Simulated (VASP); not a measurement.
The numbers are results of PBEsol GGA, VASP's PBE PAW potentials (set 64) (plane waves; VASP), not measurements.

VASP input:

POSCAR:
```
TiS2
3.410
  0.5000000000  -0.8660255132   0.0000000000
  0.5000000000   0.8660255132   0.0000000000
  0.0000000000   0.0000000000   1.6715542522
Ti S
1 2
Cart
  0.0000000000   0.0000000000   0.0000000000
  0.5000000000   0.2886757484   0.4178885630
  0.5000000000  -0.2886757484   1.2536656891
```

### KPOINTS
```
Automatic mesh
0
Gamma
5 5 3
0 0 0
```

### INCAR
```
# general
SYSTEM  = TiS2
PREC    = Accurate
ENCUT   = 300   # plane-wave cut-off (eV)
LREAL   = .False.
LASPH   = .True.   # aspherical one-centre terms

# electronic loop
EDIFF   = 1E-6   # SCF stop (eV)
NELM    = 100
ALGO    = Normal   # blocked Davidson
LMAXMIX = 4   # l cut-off of mixed one-centre charges

# smearing
ISMEAR  = 0
SIGMA   = 0.2

# functional
GGA     = PS   # PBEsol

# ions
ISIF    = 2

# output
LWAVE   = .False.
LCHARG  = .False.
```

POTCAR, in this order: Ti_sv S (PBE.64 set). Program: vasp_std.

**Question.** What will the output report for the number of irreducible k-points (NKPTS), largest plane-wave count, number of space-group operations, FFT grid (NGX, NGY, NGZ)?

**Answer.** 
The number of irreducible k-points (NKPTS) is 12, the largest plane-wave count is 701 and the number of space-group operations is 12. The FFT grid (NGX, NGY, NGZ) is 20 × 20 × 32.

The structure is a typed TiS2 crystal (P-3m1). The cell was not relaxed at this level. The k-mesh is coarse (spacing up to 0.43 per Å, 2π included), so the numbers may not be converged in it. The run is one of a series of settings (KPOINTS 5×5×3 Γ-centred mesh against the base run), some of them coarse on purpose.
